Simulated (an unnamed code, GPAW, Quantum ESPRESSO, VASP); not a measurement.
## FeRh (P1, 2 atoms in the cell) computed with different codes at matched settings

Self-consistent single point.

```yaml
crystal:
  lattice:
    - [2.99209, 0.00000, 0.00000]
    - [0.00000, 2.99209, 0.00000]
    - [0.00000, 0.00000, 2.99209]
  atoms:
    - { symbol: Fe, position: [0.99555, 0.99694, 0.99457] }
    - { symbol: Rh, position: [0.50445, 0.50306, 0.50543] }
```
(Each run started spin-polarised and ended ferromagnetic.)

Shared settings, as the unnamed code writes them: kpoints.mp_grid.grid = 6 6 6; scf.occupations.method = fermi_dirac; scf.occupations.width = 0.1 eV. Potentials and cutoffs stand in the table.

```tsv
code	model	pressure (GPa)	largest force (eV/Å)	size of the net moment (μB/atom)	cutoff
Quantum ESPRESSO	LDA (PZ), GBRV 1.5 ultrasoft (LDA) pseudopotentials	-12.24	0.205	2.04	50 Ry
unnamed code	LDA (PW92), default PAW files made with PBE	-12.97	0.195	2.01	default
VASP	LDA (PZ), VASP's LDA PAW potentials (set 64)	-13.84	0.189	1.95	300 eV
GPAW	LDA (Perdew-Wang 92), GPAW PAW datasets LDA (gpaw-data 1.0.1)	-12.47	0.189	1.99	800 eV
```

Every run here is ferromagnetic, with the Fe and Rh moments parallel. FeRh's ground state is antiferromagnetic, with neighbouring Fe moments opposed, and a cell with a single Fe atom can't hold that order.

The spread over the programs that give each value: pressure within 1.60 GPa; size of the net moment within 0.09 μB/atom.

The unnamed code's pressure is given at a fixed set of plane waves, as the other plane-wave codes print theirs; with its correction for the finite basis it is -12.86 GPa. The same LDA comes in different parametrisations, which differ slightly. In the pressure, VASP (by 1.12) lies more than 1 GPa from the median of the plane-wave programs.

The shared mesh is coarse (it stands for a supercell whose shortest vector is 18 Å), so the values are not converged in it.

VASP's run is marked for a possible Pulay error in its stress at this cutoff; no cutoff test was made.

The starting cell comes from a database of computed structures (which also holds hypothetical and non-ambient phases and stackings), without a prior relaxation at this level. Its atoms were displaced at random from the sites of space group no. 221.

Left out of this page: Elk and SIESTA (not drawn, or without a comparable value).

Keys are those of the unnamed code.
